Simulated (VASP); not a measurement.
Input:

```
CELL_PARAMETERS angstrom
      5.70744     0.00000     0.00000
      2.85372     4.94278     0.00000
      0.00000     0.00000    20.94095
ATOMIC_POSITIONS crystal
  Al 0.00000 0.00000 0.32774
  Al 0.50169 0.99661 0.32846
  Al 0.99661 0.50169 0.32846
  Al 0.50169 0.50169 0.32846
  Al 0.16618 0.16618 0.44266
  Al 0.66764 0.16618 0.44266
  Al 0.16618 0.66764 0.44266
  Al 0.66667 0.66667 0.43926
  Al 0.83032 0.33935 0.55269
  Al 0.33333 0.33333 0.56251
  Al 0.83032 0.83032 0.55269
  Al 0.33935 0.83032 0.55269
  Al 0.00000 0.00000 0.65737
  Al 0.50513 0.98974 0.67339
  Al 0.98974 0.50513 0.67339
  Al 0.50513 0.50513 0.67339
  S  0.33333 0.33333 0.75292
```

Level of theory: PBE GGA, VASP's PBE PAW potentials (set 64) (plane waves; VASP 6.6.1). Run with PREC = Normal, 400 eV cut-off, 5×5×1 Γ-centred mesh, first-order Methfessel-Paxton smearing of 0.10 eV, potentials Al S.

What does the run give for the energy per atom (σ→0), band gap (on the k-mesh) with the smallest direct gap where there is one?

```json
{
 "band gap (on the k-mesh)": "none (metal, semimetal or under 0.01 eV)",
 "energy per atom (σ→0)": "-3.698 eV/atom"
}
```

Only differences to runs with the same potentials and settings are physical.

The cell is a thin slab with vacuum, built from Al (fcc): (111) face, S adsorbed.
